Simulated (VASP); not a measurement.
Level of theory: PBE GGA, VASP's PBE PAW potentials (set 64) (plane waves; VASP).

VASP input:

**INCAR**
```
# general
SYSTEM =Fe slab of MgO/Fe
PREC   =Normal
ENCUT  =450
LREAL  =Auto
LASPH  =T
SYMPREC=1E-4

# electronic loop
EDIFF  =1E-6
NELM   =100
NELMIN =4
ALGO   =Normal
LMAXMIX=4

# smearing
ISMEAR =1
SIGMA  =0.1

# functional
GGA    =PE

# spin
ISPIN  =2
MAGMOM =6*2.5

# output
LWAVE  =F
LCHARG =F
LORBIT =11
LVHAR  =T

# other
LDIPOL =T
IDIPOL =3
DIPOL  =0.5 0.5 0.5
```

POSCAR:
```
Fe slab of MgO/Fe
1
    2.9769200000     0.0000000000     0.0000000000
    0.0000000000     2.9769200000     0.0000000000
    0.0000000000     0.0000000000    22.1750000000
Fe
6
Direct
  0.5000000000   0.0000000000   0.3496570450
  0.0000000000   0.5000000000   0.4064129688
  0.5000000000   0.0000000000   0.4693306150
  0.0000000000   0.5000000000   0.5306693850
  0.5000000000   0.0000000000   0.5935870312
  0.0000000000   0.5000000000   0.6503429550
```

### KPOINTS
```
kpoints
0
G
 8 8 1
```

POTCAR, in this order: Fe (PBE.64 set). Program: vasp_std. Read from the step before: WAVECAR.

The run wrote:

OSZICAR:
```
       N       E                     dE             d eps       ncg     rms          rms(c)
DAV:   1    -0.466046033082E+02   -0.46605E+02   -0.75189E-07  1692   0.130E-02    0.588E-03
DAV:   2    -0.466046101941E+02   -0.68859E-05   -0.77756E-06  2936   0.942E-02    0.384E-02
DAV:   3    -0.466046024443E+02    0.77498E-05   -0.49194E-06  2564   0.786E-02    0.267E-03
DAV:   4    -0.466046030174E+02   -0.57308E-06   -0.35670E-07  1276   0.810E-03
   1 F= -.46604603E+02 E0= -.46605625E+02  d E =0.306615E-02  mag=    16.0346
```

OUTCAR:
```
------------------------ aborting loop because EDIFF is reached ----------------------------------------
  FORCE on cell =-STRESS in cart. coord.  units (eV):
  Direction    XX          YY          ZZ          XY          YZ          ZX
  --------------------------------------------------------------------------------------
  Total       -4.8893658     -4.8893658     -0.1018829      0.0000000     -0.0000000     -0.0000000
  in kB      -39.8625572    -39.8625572     -0.8306418      0.0000000     -0.0000000     -0.0000000
  external PRESSURE =     -26.8519187 kB  Pullay stress =       0.0000000 kB
  volume of cell :      196.52
      direct lattice vectors                 reciprocal lattice vectors
     2.976920000  0.000000000  0.000000000     0.335917660  0.000000000  0.000000000
     0.000000000  2.976920000  0.000000000     0.000000000  0.335917660  0.000000000
     0.000000000  0.000000000 22.175000000     0.000000000  0.000000000  0.045095829
 POSITION                                       TOTAL-FORCE (eV/Angst)
 -----------------------------------------------------------------------------------
      1.48846      0.00000      7.75364        -0.000000     -0.000000      0.020772
      0.00000      1.48846      9.01221        -0.000000      0.000000     -0.026790
      1.48846      0.00000     10.40741        -0.000000      0.000000      0.012531
      0.00000      1.48846     11.76759        -0.000000     -0.000000     -0.012531
      1.48846      0.00000     13.16279         0.000000      0.000000      0.026790
      0.00000      1.48846     14.42136        -0.000000      0.000000     -0.020772
 -----------------------------------------------------------------------------------
    total drift:                                0.000000      0.000000      0.000000
  FREE ENERGIE OF THE ION-ELECTRON SYSTEM (eV)
  ---------------------------------------------------
  free  energy   TOTEN  =       -46.6046030174 eV

  energy  without entropy=      -46.6076691644  energy(sigma->0) =      -46.60562507

 total charge

# of ion       s       p       d       tot
------------------------------------------
    1        0.455   0.320   6.135   6.910
    2        0.466   0.478   6.238   7.182
    3        0.464   0.484   6.194   7.142
    4        0.464   0.484   6.194   7.142
    5        0.466   0.478   6.238   7.182
    6        0.455   0.320   6.135   6.910
--------------------------------------------------
tot          2.770   2.565  37.134  42.468

 magnetization (x)

# of ion       s       p       d       tot
------------------------------------------
    1        0.003  -0.010   2.965   2.957
    2       -0.016  -0.051   2.484   2.417
    3       -0.010  -0.061   2.615   2.545
    4       -0.010  -0.061   2.615   2.545
    5       -0.016  -0.051   2.484   2.417
    6        0.003  -0.010   2.965   2.957
--------------------------------------------------
tot         -0.046  -0.245  16.128  15.838
```
(Selected blocks of OUTCAR.)

### OUTCAR
```
 val. band max:       -0.3374030533   @ k =   0.0000   0.0000   0.0000

 cond. band min:      -0.2793688518   @ k =   0.1250   0.1250   0.0000


 Fermi energy:        -0.2853035014

 spin component 1

 k-point     1 :       0.0000    0.0000    0.0000
  band No.  band energies     occupation
      1      -8.0978      1.00000
      2      -6.9424      1.00000
      3      -5.2670      1.00000
      4      -4.9124      1.00000
      5      -4.6726      1.00000
      6      -4.5504      1.00000
      7      -4.2867      1.00000
      8      -4.1837      1.00000
      9      -3.7780      1.00000
     10      -2.9309      1.00000
     11      -2.8929      1.00000
     12      -2.8929      1.00000
     13      -2.8511      1.00000
     14      -2.8511      1.00000
     15      -2.7600      1.00000
     16      -2.7262      1.00000
     17      -2.5687      1.00000
     18      -2.5687      1.00000
     19      -2.3773      1.00000
     20      -2.3773      1.00000
     21      -2.2259      1.00000
     22      -2.2081      1.00000
     23      -2.1865      1.00000
     24      -1.9663      1.00000
     25      -1.6201      1.00000
     26      -1.6201      1.00000
     27      -1.5122      1.00000
     28      -1.4466      1.00000
     29      -1.4167      1.00000
     30      -0.8815      1.00000
     31      -0.8815      1.00000
     32      -0.8263      1.00000
     33      -0.5184      1.00238
     34      -0.5032      1.00429
     35       1.2723     -0.00000
     36       2.9165      0.00000

 k-point     2 :       0.1250    0.0000    0.0000
  band No.  band energies     occupation
      1      -7.8158      1.00000
      2      -6.6923      1.00000
      3      -5.1126      1.00000
      4      -4.8056      1.00000
      5      -4.5680      1.00000
      6      -4.5000      1.00000
      7      -4.2056      1.00000
      8      -4.1811      1.00000
      9      -3.6953      1.00000
     10      -3.1712      1.00000
...
```

The cell is a thin slab with vacuum, built from ferromagnetic Fe (bcc) and stretched in plane to match MgO, so its stress, moments and energy aren't those of an unstrained Fe surface.
